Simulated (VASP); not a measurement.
Method: PBE GGA, VASP's PBE PAW potentials (set 64) (plane waves; VASP 6.6.1).

Input for VASP

### INCAR
```
SYSTEM = Li2S
PREC = Accurate
ENCUT = 400
EDIFF = 1E-6
NELM = 100
ALGO = Normal
LREAL = .FALSE.
LASPH = .TRUE.
ISMEAR = -1
SIGMA = 0.01
GGA = PE
LWAVE = .FALSE.
LCHARG = .FALSE.
ISIF = 2
```

KPOINTS:
```
Automatic mesh
0
Gamma
7 7 7
0 0 0
```

File POSCAR:
```
Li2S
1
    0.0000000000     2.8938580000     2.8938580000
    2.8938580000     0.0000000000     2.8938580000
    2.8938580000     2.8938580000     0.0000000000
Li S
2 1
Direct
  0.7500000000   0.7500000000   0.7500000000
  0.2500000000   0.2500000000   0.2500000000
  0.0000000000   0.0000000000   0.0000000000
```

POTCAR, in this order: Li_sv S (PBE.64 set). Program: vasp_std.

What VASP printed:

### OUTCAR
```
 ion  position               nearest neighbor table
   1  0.750  0.750  0.750-   3 2.51   3 2.51   3 2.51   3 2.51
   2  0.250  0.250  0.250-   3 2.51   3 2.51   3 2.51   3 2.51
   3  0.000  0.000  0.000-   1 2.51   1 2.51   1 2.51   1 2.51   2 2.51   2 2.51   2 2.51   2 2.51
  LATTYP: Found a face centered cubic cell.
 ALAT       =     5.7877160000
 Subroutine PRICEL returns:
 Original cell was already a primitive cell.
 Subroutine GETGRP returns: Found 48 space group operations
The static configuration has the point symmetry O_h .
The dynamic configuration has the point symmetry O_h .
 Subroutine INISYM returns: Found 48 space group operations
 Subroutine IBZKPT returns following result:
 Found     20 irreducible k-points:

 Following reciprocal coordinates:
            Coordinates               Weight
  0.000000  0.000000  0.000000      1.000000
  0.142857  0.000000  0.000000      8.000000
  0.285714  0.000000  0.000000      8.000000
  0.428571  0.000000  0.000000      8.000000
  0.142857  0.142857  0.000000      6.000000
  0.285714  0.142857  0.000000     24.000000
  0.428571  0.142857  0.000000     24.000000
 -0.428571  0.142857  0.000000     24.000000
 -0.285714  0.142857  0.000000     24.000000
 -0.142857  0.142857  0.000000     12.000000
  0.285714  0.285714  0.000000      6.000000
  0.428571  0.285714  0.000000     24.000000
 -0.428571  0.285714  0.000000     24.000000
 -0.285714  0.285714  0.000000     12.000000
  0.428571  0.428571  0.000000      6.000000
 -0.428571  0.428571  0.000000     12.000000
  0.428571  0.285714  0.142857     24.000000
 -0.428571  0.285714  0.142857     48.000000
 -0.428571  0.428571  0.142857     24.000000
 -0.285714  0.428571  0.142857     24.000000
   k-points           NKPTS =     20   k-points in BZ     NKDIM =     20   number of bands    NBANDS=     10
   number of dos      NEDOS =    301   number of ions     NIONS =      3
   total plane-waves  NPLWV =  21952
   dimension x,y,z NGX =    28 NGY =   28 NGZ =   28
   dimension x,y,z NGXF=    56 NGYF=   56 NGZF=   56
   ions per type =               2   1
   PREC   = accura    normal or accurate (medium, high low for compatibility)
   ISTART =      0    job   : 0-new  1-cont  2-samecut
   ICHARG =      2    charge: 1-file 2-atom 10-const
   ISPIN  =      1    spin polarized calculation?
   LNONCOLLINEAR =      F non collinear calculations
   LSORBIT =      F    spin-orbit coupling
   INIWAV =      1    electr: 0-lowe 1-rand  2-diag
   ENCUT  =  400.0 eV  29.40 Ry    5.42 a.u.   6.67  6.67  6.67*2*pi/ulx,y,z
   NELM   =    100;   NELMIN=  2; NELMDL= -5     # of ELM steps
   EDIFF  = 0.1E-05   stopping-criterion for ELM
   LREAL  =      F    real-space projection
   NLSPLINE    = F    spline interpolate recip. space projectors
   LMAXMIX     =    2 max onsite mixed and CHGCAR
   VOSKOWN=      0    Vosko Wilk Nusair interpolation
   EDIFFG = 0.1E-04   stopping-criterion for IOM
   NSW    =      0    number of steps for IOM
   NBLOCK =      1;   KBLOCK =      1    inner block; outer block
   IBRION =     -1    ionic relax: 0-MD 1-quasi-New 2-CG
   NFREE  =      0    steps in history (QN), initial steepest desc. (CG)
   ISIF   =      2    stress and relaxation
   ISYM   =      2    0-nonsym 1-usesym 2-fastsym
   TEIN   =    0.0    initial temperature
   TEBEG  =    0.0;   TEEND  =   0.0 temperature during run
   SMASS  =  -3.00    Nose mass-parameter (am)
   PSTRESS=    0.0 pullay stress
   NELECT =      12.0000    total number of electrons
   EFERMI =   0.00;   METHOD = LEGACY
   ISMEAR =    -1;   SIGMA  =   0.01  broadening in eV -4-tet -1-fermi 0-gaus
   IALGO  =     38    algorithm
   LDIAG  =      T    sub-space diagonalisation (order eigenvalues)
   IMIX   =      4    mixing-type and parameters
     AMIX     =   0.40;   BMIX     =  1.00
...
```

**OSZICAR**
```
       N       E                     dE             d eps       ncg     rms          rms(c)
DAV:   1     0.334102624560E+02    0.33410E+02   -0.49641E+03   408   0.985E+02
DAV:   2    -0.654008149004E+01   -0.39950E+02   -0.38780E+02   502   0.177E+02
DAV:   3    -0.120426864687E+02   -0.55026E+01   -0.54873E+01   680   0.534E+01
DAV:   4    -0.123662663619E+02   -0.32358E+00   -0.32334E+00   580   0.129E+01
DAV:   5    -0.123721029830E+02   -0.58366E-02   -0.58363E-02   626   0.176E+00    0.386E+00
DAV:   6    -0.120449255231E+02    0.32718E+00   -0.74730E-01   418   0.386E+00    0.293E+00
DAV:   7    -0.120330647617E+02    0.11861E-01   -0.19984E-01   546   0.221E+00    0.179E+00
DAV:   8    -0.120455072662E+02   -0.12443E-01   -0.34084E-02   508   0.133E+00    0.579E-01
DAV:   9    -0.120447986570E+02    0.70861E-03   -0.22061E-03   542   0.283E-01    0.256E-01
DAV:  10    -0.120455220223E+02   -0.72337E-03   -0.19128E-03   432   0.264E-01    0.153E-01
DAV:  11    -0.120455066191E+02    0.15403E-04   -0.11907E-04   540   0.830E-02    0.465E-02
DAV:  12    -0.120455122023E+02   -0.55832E-05   -0.90024E-06   448   0.240E-02    0.122E-02
DAV:  13    -0.120455106428E+02    0.15595E-05   -0.88186E-06   544   0.161E-02    0.858E-03
DAV:  14    -0.120455107771E+02   -0.13430E-06   -0.22897E-07   228   0.492E-03
   1 F= -.12045511E+02 E0= -.12045511E+02  d E =-.102969E-13
```

OUTCAR:
```
------------------------ aborting loop because EDIFF is reached ----------------------------------------
  FORCE on cell =-STRESS in cart. coord.  units (eV):
  Direction    XX          YY          ZZ          XY          YZ          ZX
  --------------------------------------------------------------------------------------
  Total       -1.1000933     -1.1000933     -1.1000933     -0.0000000      0.0000000     -0.0000000
  in kB      -36.3645706    -36.3645706    -36.3645706     -0.0000000      0.0000000     -0.0000000
  external PRESSURE =     -36.3645706 kB  Pullay stress =       0.0000000 kB
  volume of cell :       48.47
      direct lattice vectors                 reciprocal lattice vectors
     0.000000000  2.893858000  2.893858000    -0.172779729  0.172779729  0.172779729
     2.893858000  0.000000000  2.893858000     0.172779729 -0.172779729  0.172779729
     2.893858000  2.893858000  0.000000000     0.172779729  0.172779729 -0.172779729
 POSITION                                       TOTAL-FORCE (eV/Angst)
 -----------------------------------------------------------------------------------
      4.34079      4.34079      4.34079         0.000000      0.000000      0.000000
      1.44693      1.44693      1.44693        -0.000000     -0.000000     -0.000000
      0.00000      0.00000      0.00000         0.000000      0.000000     -0.000000
 -----------------------------------------------------------------------------------
    total drift:                                0.000000      0.000000      0.000000
  FREE ENERGIE OF THE ION-ELECTRON SYSTEM (eV)
  ---------------------------------------------------
  free  energy   TOTEN  =       -12.0455107771 eV

  energy  without entropy=      -12.0455107771  energy(sigma->0) =      -12.04551078
```
(Selected blocks of OUTCAR.)

At this cut-off the stress carries a Pulay error, which pulls relaxed volumes low.

The structure comes from a computed database's Li2S entry; how it stands against other phases isn't given here. The cell was not relaxed at this level. The run is one of a series of settings (AEXX removed, HFRCUT removed, ISYM removed, LHFCALC removed, PRECFOCK removed against the base run), some of them coarse on purpose.
